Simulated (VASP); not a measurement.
**Si5I: work function with PBEsol**

Slab: Si5I, a slab with vacuum.

```xyz
12
Lattice="3.8436 0.0000 0.0000 -1.9218 3.3287 0.0000 0.0000 0.0000 32.2577" Properties=species:S:1:pos:R:3 pbc="T T T"
Si    0.0000    0.0000    9.4681
Si    1.9218    1.1096   10.2338
Si    1.9218    1.1096   12.5909
Si    0.0000    2.2191   13.3784
Si    0.0000    2.2191   15.7348
Si    3.8436    0.0000   16.5231
Si    0.0000    0.0000   18.8793
Si    1.9218    1.1096   19.6668
Si    1.9218    1.1096   22.0240
Si    0.0000    2.2191   22.7896
I     0.0000    2.2191   25.2373
I     1.9218    3.3287    7.0204
```

The cell was built by a generator and needn't be a form met in nature.

| Property | Result |
| --- | --- |
| Program | VASP 6.6.1 |
| Task | work function |
| Functional | PBEsol |
| Potentials or basis | VASP PAW PBE potentials, release 64 (Si, I) |
| Cutoff | 520 eV |
| k mesh | 8 × 8 × 1 |
| Occupations | gaussian, width 0.03 eV |
| Spin | no spin polarisation |
| Dipole correction | yes |
| Further INCAR settings | ALGO = Normal; EDIFF = 1e-06 |

```json
{
  "Largest force": "0.009 eV/Å",
  "Band gap on the k mesh": "0.26 eV, indirect (least direct gap 1.08 eV)",
  "Ionisation potential of the upper face": "4.47 eV"
}
```

Forces on the atoms (eV/Å):
```
Si   0.000  0.000  0.006
Si   0.000  0.000  0.008
Si   0.000  0.000  0.007
Si   0.000  0.000  0.007
Si   0.000  0.000  0.009
Si   0.000  0.000 -0.009
Si   0.000  0.000 -0.007
Si   0.000  0.000 -0.007
Si   0.000  0.000 -0.008
Si   0.000  0.000 -0.006
I    0.000  0.000 -0.006
I    0.000  0.000  0.006
```

Levels at points of the mesh, in eV from the valence-band top:
```
           k point  band 23  band 24  band 25  band 26  band 27  band 28  band 29  band 30  band 31  band 32
(0.00, 0.00, 0.00)    -0.67    -0.04    -0.04     0.00     0.00     1.08     1.22     1.41     1.75     1.83
(0.50, 0.00, 0.00)    -2.35    -2.03    -1.89    -0.92    -0.90     0.26     0.51     0.63     0.95     1.15
```

Run time: 97 s on 4 MPI ranks on Intel(R) Xeon(R) Platinum 8488C (Sapphire Rapids) (shared host), peak memory 0.55 GiB a rank.

Caveat: the PAW data sets were made with another functional, which shifts forces and pressure a little; spin-orbit coupling is left out, which moves the levels of the heavy elements. A hybrid or GW would open this gap; PBEsol tends to underestimate it.
